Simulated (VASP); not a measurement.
# LaHf: structure and properties in VASP, part 2 of 3

Aim: relax LaHf, then compute properties on the relaxed cell. The cell is invented: it takes the structure of a Materials Project entry for HfSc (space group 187 there), with some of its atoms replaced by other elements, volume scaled by an estimate. It may not be a known or stable phase. The atoms of the start are displaced at random from the sites of a P-6m2 cell.

VASP 6.6.1; r2SCAN with D3(BJ); plane waves and PAW (Hf_pv, La); invented cell.

Still holding for the runs below: This run has no spin polarisation. Its electron count is odd, so without a moment it is a metal by construction. The k-mesh is coarse for a metal.

So far. Step 2 (Rough relaxation of the start cell): It ends with a largest force of 0.013 eV/Å and a pressure of -0.04 GPa.

**3. Relaxing cell and atoms (r2SCAN + D3(BJ))**

Properties are meant for the cell that this level of theory prefers, so cell and atoms are relaxed first (ISIF = 3) until forces and stress are small; EDIFFG sets the threshold.

INCAR reads:

```
SYSTEM = LaHf
PREC = Accurate
ENCUT = 400
EDIFF = 1E-06
NELM = 100
ISMEAR = 1
SIGMA = 0.2
LREAL = .FALSE.
ALGO = Normal
METAGGA = R2SCAN
IVDW = 12
VDW_S6 = 1
VDW_S8 = 0.78981345
VDW_A1 = 0.49484001
VDW_A2 = 5.73083694
LASPH = .TRUE.
NBANDS = 16
LORBIT = 11
LWAVE = .FALSE.
LCHARG = .FALSE.
IBRION = 2
NSW = 60
ISIF = 3
EDIFFG = -0.01
```

POSCAR reads:

```
LaHf
1.0
    3.3534231800      0.0000000000      0.0000000000
    0.0000000000      5.5361968900      0.0000000000
   -1.6709098500      0.0000000000      2.9143810800
Hf La
1 1
Direct
    0.3342982130      0.5000000000      0.6693286320
    0.6675557870      0.0000000000      0.3311563680
```

KPOINTS reads:

```
Automatic mesh
0
Gamma
9 5 9
0 0 0
```

Potentials, in the order of the species: Hf_pv and La (PBE family, release 64).

The cell reached was symmetrised within 0.01 Å before this step, which raises the operations from 1 to 2, which the run then keeps.

Launch:

```console
$ mpirun -np 1 vasp_std
```

Log:

```text
[banner, memory and clock lines left out]
running    1 mpi-ranks, on    1 nodes
 distrk:  each k-point on    1 cores,    1 groups
 distr:  one band on    1 cores,    1 groups

 POSCAR found type information on POSCAR HfLa
 POSCAR found :  2 types and       2 ions
 [... a notice as in an earlier step ...]

 LDA part: xc-table for (None), standard interpolation
 POSCAR, INCAR and KPOINTS ok, starting setup
 FFT: planning ... GRIDC
 FFT: planning ... GRID_SOFT
 FFT: planning ... GRID
 WAVECAR not read
 entering main loop
       N       E                     dE             d eps       ncg     rms          rms(c)
DAV:   1     0.882846266898E+02    0.88285E+02   -0.82344E+03  4104   0.148E+03
DAV:   2    -0.641684050304E+02   -0.15245E+03   -0.15018E+03  4784   0.316E+02
DAV:   3    -0.809121241527E+02   -0.16744E+02   -0.16456E+02  6736   0.944E+01
DAV:   4    -0.822194011650E+02   -0.13073E+01   -0.12114E+01  6840   0.212E+01
DAV:   5    -0.822955431848E+02   -0.76142E-01   -0.75382E-01  6208   0.475E+00    0.292E+01
DAV:   6    -0.750186851723E+02    0.72769E+01   -0.43071E+01  6792   0.229E+01    0.338E+01
DAV:   7    -0.741903606744E+02    0.82832E+00   -0.47076E+00  6464   0.134E+01    0.235E+01
DAV:   8    -0.741949261300E+02   -0.45655E-02   -0.16617E+00  6768   0.865E+00    0.330E+00
DAV:   9    -0.741802846117E+02    0.14642E-01   -0.22158E-01  7008   0.426E+00    0.777E-01
DAV:  10    -0.741805717739E+02   -0.28716E-03   -0.25278E-02  6376   0.101E+00    0.117E+00
DAV:  11    -0.741800673575E+02    0.50442E-03   -0.49430E-03  7160   0.346E-01    0.839E-02
DAV:  12    -0.741801681227E+02   -0.10077E-03   -0.27282E-04  6352   0.150E-01    0.462E-02
DAV:  13    -0.741801774770E+02   -0.93543E-05   -0.24587E-05  7216   0.415E-02    0.118E-02
DAV:  14    -0.741801773129E+02    0.16416E-06   -0.33431E-06  5856   0.140E-02
   1 F= -.74620489E+02 E0= -.74618728E+02  d E =-.746205E+02
 curvature:   0.00 expect dE= 0.000E+00 dE for cont linesearch  0.000E+00
 trial: gam= 0.00000 g(F)=  0.408E-05 g(S)=  0.122E-01 ort = 0.000E+00 (trialstep = 0.100E+01)
 search vector abs. value=  0.122E-01
 bond charge predicted
       N       E                     dE             d eps       ncg     rms          rms(c)
DAV:   1    -0.742219830339E+02   -0.41806E-01   -0.22495E+00  5576   0.249E+01    0.949E-01
DAV:   2    -0.741920569437E+02    0.29926E-01   -0.15766E-01  6640   0.288E+00    0.741E-01
DAV:   3    -0.741887735175E+02    0.32834E-02   -0.28358E-02  6816   0.109E+00    0.535E-01
DAV:   4    -0.741875124552E+02    0.12611E-02   -0.73603E-03  6936   0.696E-01    0.310E-01
DAV:   5    -0.741877847118E+02   -0.27226E-03   -0.79250E-04  6568   0.304E-01    0.134E-01
DAV:   6    -0.741878084928E+02   -0.23781E-04   -0.13164E-04  6512   0.855E-02    0.108E-02
DAV:   7    -0.741878115780E+02   -0.30852E-05   -0.83699E-06  7056   0.273E-02    0.864E-03
DAV:   8    -0.741878119029E+02   -0.32489E-06   -0.54944E-07  4584   0.843E-03
   2 F= -.74629255E+02 E0= -.74627959E+02  d E =-.876591E-02
[...]
3 F= -.74631136E+02 E0= -.74630105E+02  d E =-.106477E-01
[...]
4 F= -.74631143E+02 E0= -.74630127E+02  d E =-.106547E-01
[...]
5 F= -.74631305E+02 E0= -.74630310E+02  d E =-.161218E-03
 trial-energy change:   -0.000161  1 .order   -0.000151   -0.000536    0.000234
 step:   0.8156(harm=  0.7969)  dis= 0.00038  next Energy=   -74.631338 (dE=-0.195E-03)
 bond charge predicted
       N       E                     dE             d eps       ncg     rms          rms(c)
DAV:   1    -0.741871706067E+02   -0.11940E-02   -0.11097E-02  5752   0.979E-01    0.180E-01
DAV:   2    -0.741869533395E+02    0.21727E-03   -0.10046E-03  6632   0.358E-01    0.582E-02
DAV:   3    -0.741868854724E+02    0.67867E-04   -0.15365E-04  6832   0.103E-01    0.215E-02
DAV:   4    -0.741868745124E+02    0.10960E-04   -0.56998E-05  7624   0.583E-02    0.146E-02
DAV:   5    -0.741868736849E+02    0.82758E-06   -0.74482E-06  5688   0.159E-02
   6 F= -.74631340E+02 E0= -.74630339E+02  d E =-.196665E-03
 curvature:  -0.41 expect dE=-0.596E-05 dE for cont linesearch -0.119E-05
 trial: gam= 0.00000 g(F)=  0.956E-05 g(S)=  0.492E-05 ort =-0.374E-04 (trialstep = 0.108E+01)
 search vector abs. value=  0.145E-04
 reached required accuracy - stopping structural energy minimisation
```

Run time: 26 min. Hardware: 1 MPI rank of AMD EPYC 7R43, shared host; peak memory 0.22 GiB.

From OUTCAR (step 3):

```text
  LATTYP: Found a simple monoclinic cell.
 ALAT       =     3.3534231800
 B/A-ratio  =     1.6509091137
 C/A-ratio  =     1.0017817913
 COS(beta)  =    -0.4973836713

 Subroutine GETGRP returns: Found  2 space group operations
 (whereof  2 operations were pure point group operations)

The static configuration has the point symmetry C_1h.

 Found    123 irreducible k-points:

   k-points           NKPTS =    123   k-points in BZ     NKDIM =    123   number of bands    NBANDS=     16

   dimension x,y,z NGX =    24 NGY =   36 NGZ =   24
   dimension x,y,z NGXF=    48 NGYF=   72 NGZF=   48

   ENCUT  =  400.0 eV  29.40 Ry    5.42 a.u.   5.47  9.03  5.48*2*pi/ulx,y,z

   NELECT =      21.0000    total number of electrons

 Edisp (eV)   -0.44533

 E-fermi :   7.4908

 k-point     1 :       0.0000    0.0000    0.0000
  band No.  band energies     occupation
    ...
      5      -9.4335      2.00000
      6      -7.8496      2.00000
      7      -7.8444      2.00000
      8       1.7259      2.00000
      9       5.7764      2.00000
     10       8.5764     -0.00000
     11       9.1102     -0.00000
     12       9.1367     -0.00000
     13       9.4104     -0.00000
     14       9.6438     -0.00000
    ...

 k-point     2 :       0.1111    0.0000    0.0000
  band No.  band energies     occupation
    ...
      5      -9.3735      2.00000
      6      -8.2544      2.00000
      7      -7.9329      2.00000
      8       2.0861      2.00000
      9       6.2066      2.00000
     10       8.2073     -0.00000
     11       8.8092     -0.00000
     12       9.0357     -0.00000
     13       9.3512     -0.00000
     14       9.4166     -0.00000
    ...

 Edisp (eV)   -0.44447

  Total       0.00830     0.00671     0.00946     0.00000     0.00000     0.00057
  in kB       0.24818     0.20065     0.28271     0.00000     0.00000     0.01704
  external pressure =        0.24 kB  Pullay stress =        0.00 kB

  energy-cutoff  :      400.00
  volume of cell :       53.61
      direct lattice vectors                 reciprocal lattice vectors
     3.306880831  0.000000000 -0.002331991     0.302522477  0.000000000  0.174006127
     0.000000000  5.654176288  0.000000000     0.000000000  0.176860421  0.000000000
    -1.649745958  0.000000000  2.868204949     0.000245966  0.000000000  0.348791596

 POSITION                                       TOTAL-FORCE (eV/Angst)
 -----------------------------------------------------------------------------------
      0.00174      2.82709      1.91815         0.004851      0.000000     -0.008690
      1.66073      0.00000      0.94911        -0.004851      0.000000      0.008690
 -----------------------------------------------------------------------------------
    total drift:                               -0.000521      0.000000      0.000761

  FREE ENERGIE OF THE ION-ELECTRON SYSTEM (eV)
  ---------------------------------------------------
  free  energy   TOTEN  =       -74.6313399754 eV

  energy  without entropy=      -74.6283380185  energy(sigma->0) =      -74.63033932

 total charge
# of ion       s       p       d       f       tot
--------------------------------------------------
    1        0.404   6.300   1.450   0.000   8.153
    2        2.048   5.541   1.103   0.150   8.842
--------------------------------------------------
tot          2.451  11.840   2.553   0.150  16.995

[... 1 part as in an earlier step ...]

[... 7 further parts left out ...]
```

CONTCAR:

```
LaHf
   1.00000000000000
     3.3068808309612865    0.0000000000000000   -0.0023319905075493
     0.0000000000000000    5.6541762880715076    0.0000000000000000
    -1.6497459581507343    0.0000000000000000    2.8682049489719845
  Hf              La
     1     1
Direct
     0.3342955236632235    0.5000000000000000    0.6690345578219448
     0.6675584763367710    0.0000000000000000    0.3314504421780600
```

The run keeps the 2 symmetry operations of its start, so it cannot find a distortion of lower symmetry.

Relaxation path:

```csv
step,energy less that of the first step (eV),largest force (eV/Å),pressure (GPa),volume (Å³)
1,0.0000,0.0065,-0.10,54.11
2,-0.0088,0.0090,-0.19,53.97
3,-0.0106,0.0106,-0.23,53.87
4,-0.0107,0.0108,-0.24,53.86
5,-0.0108,0.0093,0.11,53.50
6,-0.0109,0.0100,0.02,53.61
```

```csv
cell as run,before,after,change
a (Å),3.353,3.307,-1.4 %
b (Å),5.536,5.654,+2.1 %
c (Å),3.359,3.309,-1.5 %
β (°),119.83,119.95,+0.1 %
volume (Å³/atom),27.05,26.80,-0.9 %
```

Final coordinates:

```
Hf La
1.0
     3.30688    0.00000   -0.00233
     0.00000    5.65418    0.00000
    -1.64975    0.00000    2.86820
Hf La
1 1
Direct
  0.33430 0.50000 0.66903
  0.66756 0.00000 0.33145
```

This step gave:

| Property | Result |
| --- | --- |
| irreducible k-points | 123 |
| symmetry operations | 2 |
| free energy (TOTEN) | -74.6313 eV |
| energy at zero smearing | -74.6303 eV |
| Fermi energy | 7.491 eV |
| pressure | 0.02438 GPa |
| SCF cycles over all ionic steps | 48 |

It ends with a largest force of 0.010 eV/Å and a pressure of 0.02 GPa.

**4. Single point with fields (r2SCAN + D3(BJ))**

A single point on the relaxed cell gives a clean self-consistent state, with density, ELF and potential written out.

Changes to INCAR since step 3:

```diff
@@ -19,6 +19,5 @@
 LWAVE = .FALSE.
-LCHARG = .FALSE.
-IBRION = 2
-NSW = 60
-ISIF = 3
-EDIFFG = -0.01
+LCHARG = .TRUE.
+ISIF = 2
+LELF = .TRUE.
+LVHAR = .TRUE.
```

POSCAR reads:

```
LaHf
1.0
    3.3068808310      0.0000000000     -0.0023319905
    0.0000000000      5.6541762881      0.0000000000
   -1.6497459582      0.0000000000      2.8682049490
Hf La
1 1
Direct
    0.3342955237      0.5000000000      0.6690345578
    0.6675584763      0.0000000000      0.3314504422
```

KPOINTS is that of step 3.

Launch:

```console
$ mpirun -np 1 vasp_std
```

Log:

```text
[... set-up lines as in an earlier step ...]
 entering main loop
       N       E                     dE             d eps       ncg     rms          rms(c)
DAV:   1     0.885196902794E+02    0.88520E+02   -0.81763E+03  4096   0.147E+03
DAV:   2    -0.643871032971E+02   -0.15291E+03   -0.15068E+03  4856   0.318E+02
DAV:   3    -0.811426147525E+02   -0.16756E+02   -0.16424E+02  6800   0.948E+01
DAV:   4    -0.823985812409E+02   -0.12560E+01   -0.11712E+01  6864   0.205E+01
DAV:   5    -0.824710474002E+02   -0.72466E-01   -0.72164E-01  6024   0.469E+00    0.291E+01
DAV:   6    -0.752589637830E+02    0.72121E+01   -0.49130E+01  6872   0.245E+01    0.365E+01
DAV:   7    -0.742336208846E+02    0.10253E+01   -0.50476E+00  6480   0.140E+01    0.253E+01
DAV:   8    -0.741928768114E+02    0.40744E-01   -0.22098E+00  6768   0.945E+00    0.166E+00
DAV:   9    -0.741881923303E+02    0.46845E-02   -0.23735E-01  7024   0.441E+00    0.899E-01
DAV:  10    -0.741868469365E+02    0.13454E-02   -0.29654E-02  6552   0.114E+00    0.754E-01
DAV:  11    -0.741866792452E+02    0.16769E-03   -0.79753E-03  7384   0.429E-01    0.321E-01
DAV:  12    -0.741867408840E+02   -0.61639E-04   -0.87183E-04  6448   0.179E-01    0.291E-02
DAV:  13    -0.741867566738E+02   -0.15790E-04   -0.62247E-05  6840   0.632E-02    0.832E-03
DAV:  14    -0.741867567562E+02   -0.82435E-07   -0.48736E-06  6456   0.175E-02
   1 F= -.74631223E+02 E0= -.74630221E+02  d E =-.300680E-02
```

Elapsed: 7.4 min, on 1 MPI rank; peak memory 0.22 GiB.

OUTCAR, selected parts (step 4):

```text
  LATTYP: Found a simple monoclinic cell.
 ALAT       =     3.3068816533
 B/A-ratio  =     1.7098211793
 C/A-ratio  =     1.0005848560
 COS(beta)  =    -0.4992022327

The static configuration has the point symmetry C_1h.

 Found    123 irreducible k-points:

   dimension x,y,z NGX =    24 NGY =   40 NGZ =   24
   dimension x,y,z NGXF=    48 NGYF=   80 NGZF=   48

   ENCUT  =  400.0 eV  29.40 Ry    5.42 a.u.   5.39  9.22  5.40*2*pi/ulx,y,z

   NELECT =      21.0000    total number of electrons

 E-fermi :   7.4907

 k-point     1 :       0.0000    0.0000    0.0000
  band No.  band energies     occupation
    ...
      5      -9.4329      2.00000
      6      -7.8491      2.00000
      7      -7.8439      2.00000
      8       1.7256      2.00000
      9       5.7768      2.00000
     10       8.5764     -0.00000
     11       9.1100     -0.00000
     12       9.1365     -0.00000
     13       9.4102     -0.00000
     14       9.6440     -0.00000
    ...

 k-point     2 :       0.1111    0.0000    0.0000
  band No.  band energies     occupation
    ...
      5      -9.3729      2.00000
      6      -8.2539      2.00000
      7      -7.9323      2.00000
      8       2.0859      2.00000
      9       6.2069      2.00000
     10       8.2074     -0.00000
     11       8.8091     -0.00000
     12       9.0356     -0.00000
     13       9.3513     -0.00000
     14       9.4165     -0.00000
    ...

 Edisp (eV)   -0.44447

  Total       0.00080     0.00565     0.00198     0.00000     0.00000     0.00061
  in kB       0.02378     0.16883     0.05903     0.00000     0.00000     0.01828
  external pressure =        0.08 kB  Pullay stress =        0.00 kB

 POSITION                                       TOTAL-FORCE (eV/Angst)
 -----------------------------------------------------------------------------------
      0.00174      2.82709      1.91815         0.004763      0.000000     -0.008548
      1.66073      0.00000      0.94911        -0.004763      0.000000      0.008548
 -----------------------------------------------------------------------------------
    total drift:                               -0.000254     -0.000000      0.000271

  FREE ENERGIE OF THE ION-ELECTRON SYSTEM (eV)
  ---------------------------------------------------
  free  energy   TOTEN  =       -74.6312230468 eV

  energy  without entropy=      -74.6282162443  energy(sigma->0) =      -74.63022078

[... 4 parts as in an earlier step ...]

[... 7 further parts left out ...]
```

Numbers from this step:

- SCF cycles: 14
- free energy (TOTEN): -74.6312 eV
- energy at zero smearing: -74.6302 eV
- pressure: 0.008388 GPa

Valence electrons inside each PAW sphere by angular momentum. Sphere charges, by row:

```csv
atom,s (e),p (e),d (e),f (e),tot (e)
Hf1,0.404,6.3,1.45,0,8.153
La2,2.048,5.541,1.103,0.15,8.842
```

Electrostatic potential energy in the ac plane at fractional y = 0.000, with atoms of La within 0.2 Å of it. With pseudopotentials it is smooth inside the atoms' cores, unlike the true potential.

Ten even steps from '_' (-120 eV) to '@' (-1 eV):
```
@@@@@@@@@@@@@@@@@@@@@@@@@@@@@@@@@@
@@@@@@@@@@@@@@@@@@@@@@@@@@@@@@@@@@
@@@@@@@@@@@@@@@@@@@@@@@@@@@@@@@@@@
@@@@@@@@@@@@@@@@@@@@@@@@@@@@@@@@@@
@@@@@@@@@@@@@@@@@@@@@@@@@@@@%%%%%%
%%@@@@@@@@@@@@@@@@@@@@%%%%######%%
%%@@@@@@@@@@@@@@@@@@%%##**++++**##
%%@@@@@@@@@@@@@@@@%%**==------==**
%%@@@@@@@@@@@@@@%%**--::....::--**
%%@@@@@@@@@@@@%%**--..______..--**
%%@@@@@@@@@@%%##==::________::==##
@@@@@@@@@@@@%%**--..______..--**%%
@@@@@@@@@@@@##++--..____..::++##%%
@@@@@@@@@@%%##++--::..::--++##%%@@
@@@@@@@@@@%%##**==----==**##%%@@@@
@@@@@@@@@@%%%%##******##%%%%@@@@@@
@@@@@@@@@@@@%%%%%%%%%%%%@@@@@@@@@@
```
Columns run along a (3.3 Å; values clipped at the 3rd and 97th percentile), rows up along c (3.3 Å). Atoms in or near the plane, at fractional coordinates: La at (0.67, 0.33).

ELF in the ac plane at fractional y = 0.000, with atoms of La within 0.2 Å of it. It is the smooth field of the valence electrons, not physical close to the nuclei.

Ten even steps from '_' (0.08) to '@' (0.86):
```
________..--==++****==--..________
__________..::----::..____________
..__________......__________......
::..______........______..::======
++--..__..::::::..__..--++########
##==::....::::....::==##%%@@@@@@%%
%%++--....::....--++%%@@@@@@@@@@@@
%%**--........--**%%@@@@@@@@@@@@@@
%%**::______::++%%@@@@%%%%##%%@@@@
%%==..____..==%%@@@@%%**==**%%@@@@
##--______--##@@@@%%**::::++%%@@@@
++..____..++%%@@@@##==::==##@@@@%%
--______::##@@@@@@##++++##@@@@@@##
..____..==##@@@@@@%%%%%%@@@@@@%%==
______..==##@@@@@@@@@@@@@@@@%%++..
______..==##%%@@@@@@@@@@%%##==..__
______..--++##%%%%%%%%##++--..____
```
Columns run along a (3.3 Å), rows up along c (3.3 Å). Atoms in or near the plane, at fractional coordinates: La at (0.67, 0.33).

Valence density in the ac plane at fractional y = 0.000, with atoms of La within 0.2 Å of it. It is the smooth field of the valence electrons, not physical close to the nuclei.

Ten even steps from '0' (-0.2 e/Å³) to '9' (1.7 e/Å³):
```
11112233333221111
11111222222111111
11111112111111111
22111111111122222
32211111112233443
43211111123456665
53221111235789987
53211112358999998
53211123589977898
53211235898424898
42111247994004897
32112358972027985
21112369974479964
11112479988899742
11122468999986422
11122357888754221
11112345665432111
```
Columns run along a (3.3 Å), rows up along c (3.3 Å). Atoms in or near the plane, at fractional coordinates: La at (0.67, 0.33).

In this run the pressure is 0.01 GPa, small enough to go on.

[end of part 2 of 3]

[Lines on the potential files, build, host, timing and source positions are cut from VASP's logs without a mark.]

[Logs are printed without paths, hosts, clocks, repeated set-up lines and the standing remarks that a program may print on its own settings, such as how far it seeks lower states.]

[Hosts, paths, dates, database ids (printed as entryN), source tags and the programs' standing remarks are cut or masked in the printed files.]

[A measured line is paired with the nearest computed mode of its activity, which favours agreement.]

[In band tables of VASP the shares of atoms and orbitals are scaled to a sum of 1 inside the atoms' spheres.]
